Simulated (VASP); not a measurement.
Crystal: TaTi3.

```
Ti Ta
1.0
     3.05064    0.00000    0.00000
    -1.52532    2.64193    0.00000
     0.00000    0.00000    9.69996
Ti Ta
3 1
Direct
  0.00000 0.00000 0.50000
  0.66667 0.33333 0.26203
  0.66667 0.33333 0.73797
  0.00000 0.00000 0.00000
```

The cell was built by a generator and needn't be a form met in nature.

```yaml
Program: VASP 6.6.1
Task: relaxation of cell and atoms
Functional: PBE
Potentials_or_basis: VASP PAW PBE potentials, release 64 (Ti_sv, Ta_pv)
Cutoff: 600 eV
k_mesh: 10 × 10 × 3
Occupations: methfessel-paxton, width 0.2 eV
Spin: no spin polarisation
```

At the start: pressure -11.0 GPa; volume 19.54 Å³/atom.

**Question.** Where does the relaxation end?

**Answer.** Over 10 steps the energy falls by 79.4 meV/atom and the volume is 17.70 Å³/atom (-9.5 %); space group P-6m2 (No. 187, to 0.05 Å).

The path:
```
step  energy change (eV)  largest force (eV/Å)  pressure (GPa)  volume (Å³)
   1              0.0000                0.4323          -10.99        78.18
   2             -0.0079                0.1403           15.43        63.96
   3             -0.2973                0.3248            0.09        70.60
   4             -0.2974                0.3222            0.34        70.46
   5             -0.3110                0.2019            0.21        70.55
   6             -0.3145                0.1152            0.12        70.62
   7             -0.3166                0.0735           -0.11        70.78
   8             -0.3174                0.0156           -0.46        70.99
   9             -0.3167                0.0443            0.62        70.44
  10             -0.3177                0.0050           -0.05        70.79
```

Final structure:
```
CELL_PARAMETERS angstrom
2.92690 0.00000 0.00000
-1.46345 2.53477 0.00000
0.00000 0.00000 9.54160
ATOMIC_POSITIONS crystal
Ti 0.00000 0.00000 0.50000
Ti 0.66667 0.33333 0.25599
Ti 0.66667 0.33333 0.74401
Ta 0.00000 0.00000 0.00000
```

The PBE cell relaxation behind this (4 atoms in its input) needed 15 min of wall time on one MPI rank of Intel Xeon Platinum 8488C (Sapphire Rapids). Command: `mpirun -np 1 vasp_std > vasp.out`. The host was shared with other jobs.
